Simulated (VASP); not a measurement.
# LaP (Fm-3m) in VASP: notebook

One crystal, LaP, is run at these levels: PBEsol; tasks: single point.

Everything below comes from runs of VASP 6.6.1. Logs are shortened: lines on timing, memory, paths and dates and some standing lists are left out, and cuts for length are marked.

### Step 1. The crystal as given

The structure is cubic, space group Fm-3m (No. 225). The conventional cell has a = 6.025 Å, b = 6.025 Å, c = 6.025 Å, α = 90.00°, β = 90.00°, γ = 90.00°. La (site symmetry m-3m) has 6 P at 3.01 Å as nearest neighbours. P (site symmetry m-3m) has 6 La at 3.01 Å as nearest neighbours.

The cell comes from a database or a generator and needn't be the stable form of this composition.

### Step 2. Single point, PBEsol

File INCAR:

```
SYSTEM = LaP
  PREC = Accurate
  ENCUT = 520
  EDIFF = 1E-6
  ISMEAR = 0
  SIGMA = 0.05
  LREAL = .FALSE.
  LASPH = .TRUE.
  NELM = 100
  ALGO = Normal
  ISIF = 2
  LWAVE = .FALSE.
  LCHARG = .FALSE.
  GGA = PS
  NBANDS = 15
```

File KPOINTS:

```
Automatic mesh
0
G
  10 10 10
  0 0 0
```

File POSCAR:

```
LaP
1.0
    0.0000000000      3.0124996987      3.0124996987
    3.0124996987      0.0000000000      3.0124996987
    3.0124996987      3.0124996987      0.0000000000
La P
1 1
Direct
    0.5000000000      0.5000000000      0.5000000000
    0.0000000000      0.0000000000      0.0000000000
```

Potentials or basis: VASP PAW PBE potentials, release 64 (La, P).

Launch:

```sh
$ cat potpaw_PBE.64/La/POTCAR potpaw_PBE.64/P/POTCAR > POTCAR
$ mpirun -np 1 vasp_std > vasp.out
```

OUTCAR:

```text
SYSTEM = LaP
   PREC = Accurate
   ENCUT = 520
   EDIFF = 1E-6
   ISMEAR = 0
   LREAL = .FALSE.
   LASPH = .TRUE.
   NELM = 100
   ISIF = 2
   GGA = PS

 ion  position               nearest neighbor table
   1  0.500  0.500  0.500-   2 3.01   2 3.01   2 3.01   2 3.01   2 3.01   2 3.01
   2  0.000  0.000  0.000-   1 3.01   1 3.01   1 3.01   1 3.01   1 3.01   1 3.01

  LATTYP: Found a face centered cubic cell.
 ALAT       =     6.0249993974

  Lattice vectors:

 A1 = (   0.0000000000,   3.0124996987,   3.0124996987)
 A2 = (   3.0124996987,   0.0000000000,   3.0124996987)
 A3 = (   3.0124996987,   3.0124996987,   0.0000000000)

Analysis of symmetry for initial positions (statically):
=====================================================================
 Subroutine PRICEL returns:
 Original cell was already a primitive cell.

 Routine SETGRP: Setting up the symmetry group for a
 face centered cubic supercell.

 Subroutine GETGRP returns: Found 48 space group operations
 (whereof 48 operations were pure point group operations)
 out of a pool of 48 trial point group operations.

The static configuration has the point symmetry O_h .

Analysis of symmetry for dynamics (positions and initial velocities):
=====================================================================
 Subroutine PRICEL returns:
 Original cell was already a primitive cell.

 Routine SETGRP: Setting up the symmetry group for a
 face centered cubic supercell.

 Subroutine GETGRP returns: Found 48 space group operations
 (whereof 48 operations were pure point group operations)
 out of a pool of 48 trial point group operations.

The dynamic configuration has the point symmetry O_h .

 Subroutine INISYM returns: Found 48 space group operations
 (whereof 48 operations are pure point group operations),
 and found     1 'primitive' translations

----------------------------------------------------------------------------------------

                                     Primitive cell

  volume of cell :      54.6778

  direct lattice vectors                    reciprocal lattice vectors
     0.000000000  3.012499699  3.012499699    -0.165975120  0.165975120  0.165975120
     3.012499699  0.000000000  3.012499699     0.165975120 -0.165975120  0.165975120
     3.012499699  3.012499699  0.000000000     0.165975120  0.165975120 -0.165975120

  length of vectors
     4.260317931  4.260317931  4.260317931     0.287477341  0.287477341  0.287477341

  position of ions in fractional coordinates (direct lattice)
     0.500000000  0.500000000  0.500000000
     0.000000000  0.000000000  0.000000000

  ion indices of the primitive-cell ions
   primitive index   ion index
                 1           1
                 2           2

----------------------------------------------------------------------------------------

 KPOINTS: Automatic mesh

Automatic generation of k-mesh.
 Grid dimensions read from file:
 generate k-points for:   10   10   10

 Generating k-lattice:

  Cartesian coordinates                     Fractional coordinates (reciprocal lattice)
    -0.016597512  0.016597512  0.016597512     0.100000000  0.000000000  0.000000000
     0.016597512 -0.016597512  0.016597512     0.000000000  0.100000000  0.000000000
     0.016597512  0.016597512 -0.016597512     0.000000000  0.000000000  0.100000000

  Length of vectors
     0.028747734  0.028747734  0.028747734

  Shift w.r.t. Gamma in fractional coordinates (k-lattice)
     0.000000000  0.000000000  0.000000000

 Subroutine IBZKPT returns following result:
 ===========================================

 Found     47 irreducible k-points:

 Following reciprocal coordinates:
            Coordinates               Weight
  0.000000  0.000000  0.000000      1.000000
  0.100000  0.000000  0.000000      8.000000
  0.200000  0.000000  0.000000      8.000000
  0.300000  0.000000  0.000000      8.000000
  0.400000  0.000000  0.000000      8.000000
  0.500000  0.000000  0.000000      4.000000
[... 16 lines left out ...]
  0.300000  0.300000  0.000000      6.000000
  0.400000  0.300000  0.000000     24.000000
 [... further k-points ...]
   k-points           NKPTS =     47   k-points in BZ     NKDIM =     47   number of bands    NBANDS=     15
   number of dos      NEDOS =    301   number of ions     NIONS =      2
   total plane-waves  NPLWV =  32768
   dimension x,y,z NGX =    32 NGY =   32 NGZ =   32
   dimension x,y,z NGXF=    64 NGYF=   64 NGZF=   64
   ions per type =               1   1
   NGX,Y,Z   is equivalent  to a cutoff of  12.49, 12.49, 12.49 a.u.
   NGXF,Y,Z  is equivalent  to a cutoff of  24.97, 24.97, 24.97 a.u.
 SYSTEM =  LaP
   PREC   = accura    normal or accurate (medium, high low for compatibility)
   ISTART =      0    job   : 0-new  1-cont  2-samecut
   ICHARG =      2    charge: 1-file 2-atom 10-const
   ISPIN  =      1    spin polarized calculation?
   LNONCOLLINEAR =      F non collinear calculations
   LSORBIT =      F    spin-orbit coupling
   LASPH  =      T    aspherical Exc in radial PAW
   ENCUT  =  520.0 eV  38.22 Ry    6.18 a.u.   7.92  7.92  7.92*2*pi/ulx,y,z
   NELM   =    100;   NELMIN=  2; NELMDL= -5     # of ELM steps
   EDIFF  = 0.1E-05   stopping-criterion for ELM
   LREAL  =      F    real-space projection
[... 7 lines left out ...]
   TEBEG  =    0.0;   TEEND  =   0.0 temperature during run
   PSTRESS=    0.0 pullay stress
   NELECT =      16.0000    total number of electrons
   NUPDOWN=      -1.0000    fix difference up-down
   EMIN   =  10.00;   EMAX   =-10.00  energy-range for DOS
   EFERMI =   0.00;   METHOD = LEGACY
   ISMEAR =     0;   SIGMA  =   0.05  broadening in eV -4-tet -1-fermi 0-gaus
   EFERMI_NEDOS =   21; number of points for ismear=-14 and -15
   IALGO  =     38    algorithm
   IMIX   =      4    mixing-type and parameters
     AMIX     =   0.40;   BMIX     =  1.00
     AMIX_MAG =   1.60;   BMIX_MAG =  1.00
  volume/ion in A,a.u.               =      27.34       184.49
  Fermi-wavevector in a.u.,A,eV,Ry     =   1.086871  2.053887 16.072393  1.181288
  Thomas-Fermi vector in A             =   2.223017
   LORBIT       =      0    0 simple, 1 ext, 2 COOP (PROOUT), +10 PAW based schemes
   GGA     = PS    functional components
   LHFCALC =     F    Hartree Fock is set to
   AEXX    =    0.0000 exact exchange contribution
   IVDW    =     0    specifies the selected vdW correction
   LEPSILON=     F    determine dielectric tensor
   LRPA    =     F    only Hartree local field effects (RPA)
 non-spin polarized calculation
 Gauss-broadening in eV      SIGMA  =   0.05
  energy-cutoff  :      520.00
  volume of cell :       54.68
 maximum number of plane-waves:      1488
   NGX = 15   NGY = 15   NGZ = 15

 number of electron      15.9999999 magnetization

 Free energy of the ion-electron system (eV)
  ---------------------------------------------------
  ext. energy  EPLUGINS =         0.00000000
  ---------------------------------------------------
  free energy    TOTEN  =       -14.21974509 eV

  energy without entropy =      -14.21927293  energy(sigma->0) =      -14.21950901

 E-fermi :   6.3318     XC(G=0):  -9.8509

 val. band max:        6.3164532444   @ k =   0.1000   0.1000   0.0000
 cond. band min:       6.4686514482   @ k =   0.0000   0.0000   0.0000
 fundamental gap:      0.1521982038
 Fermi energy:         6.3318316528

 k-point     1 :       0.0000    0.0000    0.0000
  band No.  band energies     occupation
      1     -25.3610      2.00000
      2      -8.8836      2.00000
      3      -8.8836      2.00000
      4      -8.8836      2.00000
      5      -2.8030      2.00000
      6       6.4687      0.00011
      7       6.4687      0.00011
      8       6.4687      0.00011
      9       8.0950      0.00000
     10       8.0950      0.00000
     11       8.0950      0.00000
     12       8.9704      0.00000
     13       8.9704      0.00000
     14       9.0754      0.00000
     15       9.6672      0.00000

 k-point     2 :       0.1000    0.0000    0.0000
  band No.  band energies     occupation
      1     -25.3564      2.00000
      2      -8.9598      2.00000
      3      -8.8886      2.00000
      4      -8.8886      2.00000
      5      -2.6656      2.00000
      6       5.9889      2.00000
      7       6.1644      2.00000
      8       6.1644      2.00000
      9       8.1103      0.00000
     10       8.2395      0.00000
     11       8.2395      0.00000
     12       9.1753      0.00000
     13       9.1753      0.00000
     14       9.2176      0.00000
     15       9.6685      0.00000

 k-point     3 :       0.2000    0.0000    0.0000
  band No.  band energies     occupation
      1     -25.3441      2.00000
      2      -9.1484      2.00000
      3      -8.9018      2.00000
      4      -8.9018      2.00000
      5      -2.3056      2.00000
      6       5.0606      2.00000
      7       5.6021      2.00000
      8       5.6021      2.00000
      9       8.1765      0.00000
     10       8.5851      0.00000
     11       8.5851      0.00000
     12       9.3952      0.00000
     13       9.3952      0.00000
     14       9.4282      0.00000
     15       9.6718      0.00000
[... 343 lines left out ...]
 k-point    23 :       0.3000    0.3000    0.0000
  band No.  band energies     occupation
      1     -25.3186      2.00000
      2      -9.2744      2.00000
      3      -9.0162      2.00000
      4      -9.0162      2.00000
      5      -2.1780      2.00000
      6       4.4028      2.00000
      7       6.1212      2.00000
      8       6.1212      2.00000
      9       6.6595      0.00000
     10       9.2801      0.00000
     11       9.3492      0.00000
     12       9.3492      0.00000
     13       9.3840      0.00000
     14       9.5319      0.00000
     15       9.9292      0.00000

 k-point    24 :       0.4000    0.3000    0.0000
  band No.  band energies     occupation
      1     -25.3090      2.00000
      2      -9.3413      2.00000
      3      -9.0563      2.00000
      4      -9.0366      2.00000
      5      -2.1584      2.00000
      6       4.5987      2.00000
      7       5.7269      2.00000
      8       5.9636      2.00000
      9       6.8816      0.00000
     10       9.3305      0.00000
     11       9.3704      0.00000
     12       9.4208      0.00000
     13       9.4269      0.00000
     14       9.5669      0.00000
     15       9.7671      0.00000

 [... further k-points ...]

------------------------ aborting loop because EDIFF is reached ----------------------------------------

  FORCE on cell =-STRESS in cart. coord.  units (eV):
  Direction    XX          YY          ZZ          XY          YZ          ZX
  --------------------------------------------------------------------------------------
  -------------------------------------------------------------------------------------
  Total       -0.6070104     -0.6070104     -0.6070104      0.0000000      0.0000000     -0.0000000
  in kB      -17.7867110    -17.7867110    -17.7867110      0.0000000      0.0000000     -0.0000000
  external PRESSURE =     -17.7867110 kB  Pullay stress =       0.0000000 kB

 VOLUME and BASIS-vectors are now :
 -----------------------------------------------------------------------------
  energy-cutoff  :      520.00
  volume of cell :       54.68
      direct lattice vectors                 reciprocal lattice vectors
     0.000000000  3.012499699  3.012499699    -0.165975120  0.165975120  0.165975120
     3.012499699  0.000000000  3.012499699     0.165975120 -0.165975120  0.165975120
     3.012499699  3.012499699  0.000000000     0.165975120  0.165975120 -0.165975120

 POSITION                                       TOTAL-FORCE (eV/Angst)
 -----------------------------------------------------------------------------------
      3.01250      3.01250      3.01250         0.000000      0.000000      0.000000
      0.00000      0.00000      0.00000        -0.000000     -0.000000     -0.000000
 -----------------------------------------------------------------------------------
    total drift:                                0.000000     -0.000000      0.000000

  FREE ENERGIE OF THE ION-ELECTRON SYSTEM (eV)
  ---------------------------------------------------
  free  energy   TOTEN  =       -14.2197450864 eV

  energy  without entropy=      -14.2192729323  energy(sigma->0) =      -14.21950901
```

Wall time 46 s (1 thread of Intel Xeon Platinum 8488C (Sapphire Rapids), shared host); peak memory 0.2 GiB.

Results:

| Item | Value |
| --- | --- |
| Free energy | -14.2197 eV |
| Pressure | -1.8 GPa |
| Band gap on the k mesh | none (metal or under the smearing width) |

Caveat: the PAW data sets were made with another functional, which shifts forces and pressure a little. Spin-orbit coupling is left out, which matters for the levels of La.

(Continued in part 2 of 2.)
